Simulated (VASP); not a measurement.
Ge (diamond): the mBJ gap over mesh and path against the volume, with the cell scaled uniformly; LDA's own equilibrium is at 22.123 Å³/atom. VASP (PAW), 400 eV cut-off, 9×9×9 Γ-centred mesh, Gaussian smearing of 0.050 eV, potentials Ge_d. mBJ is a potential without an energy functional, so only the levels count. Fit the value as a straight line in ln V.

```csv
V (Å³/atom),mBJ gap over mesh and path (eV)
20.132,0.802
20.795,0.866
21.459,0.892
22.123,0.802
22.786,0.715
23.45,0.470
```

### Question
Fit the rows as the text says and predict the value at 19.468.

### Answer
The slope against ln V is -2.02 eV. It is no deformation potential of one band edge: the gap first rises and then falls with volume, because the lowest conduction valley changes (near X when compressed, then L, then Γ when expanded). A straight line across such changes can't be trusted to extrapolate. The line misses the rows by up to 0.137 and gives 0.983 at 19.468. The run gave 0.730, -0.253 from the line.

Left out are failed runs and those whose mesh is unfit for this quantity.

The compound is Ge in the diamond structure.
